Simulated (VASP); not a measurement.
OSZICAR of a VASP run on SnS2 (1T layered):

File OSZICAR:
```
       N       E                     dE             d eps       ncg     rms          rms(c)
DAV:   1     0.218972890904E+03    0.21897E+03   -0.11509E+04    34   0.145E+03
DAV:   2     0.266540631426E+02   -0.19232E+03   -0.18877E+03    34   0.404E+02
DAV:   3    -0.960375049741E+00   -0.27614E+02   -0.27504E+02    52   0.128E+02
DAV:   4    -0.181240755777E+01   -0.85203E+00   -0.85138E+00    36   0.238E+01
DAV:   5    -0.184040049139E+01   -0.27993E-01   -0.27992E-01    50   0.437E+00    0.114E+01
DAV:   6     0.590012513802E+00    0.24304E+01   -0.67696E+00    50   0.223E+01    0.110E+01
DAV:   7     0.631332617560E+00    0.41320E-01   -0.70313E-01    34   0.498E+00    0.575E+00
DAV:   8     0.586534656810E+00   -0.44798E-01   -0.95381E-02    35   0.310E+00    0.270E+00
DAV:   9     0.573128556789E+00   -0.13406E-01   -0.22115E-02    34   0.127E+00    0.442E-01
DAV:  10     0.574120428565E+00    0.99187E-03   -0.21894E-03    42   0.490E-01    0.236E-01
DAV:  11     0.573788288247E+00   -0.33214E-03   -0.54088E-04    34   0.205E-01    0.372E-02
DAV:  12     0.573766546137E+00   -0.21742E-04   -0.34270E-05    43   0.420E-02    0.157E-02
DAV:  13     0.573753904273E+00   -0.12642E-04   -0.13016E-05    34   0.293E-02    0.696E-03
DAV:  14     0.573753663915E+00   -0.24036E-06   -0.47078E-07    25   0.826E-03
   1 F= 0.57375366E+00 E0= 0.57375366E+00  d E =-.504094E-12
```

Question: Which electronic solver shows in the log?

Answer: It is blocked Davidson (ALGO = Normal, or the opening steps of other solvers). The INCAR had ALGO = Normal.

Question: The KPOINTS file asked for a 1×1×1 mesh centred on Γ. Can the final energy be trusted as converged?

Answer: No. The electronic loop converged, but only for the k-mesh used, which is the Γ point alone. That is far too coarse for a three-atom cell, so the total energy can't be trusted. The loop stopped with EDIFF = 1E-6, NELM = 100 (PBE GGA, plane waves, VASP's PBE PAW potentials (set 64)).

The compound is SnS2 in the 1T layered structure. The cell was not relaxed at this level. The k-mesh spacing is up to 1.99 per Å (2π included), so the numbers are not converged in it.
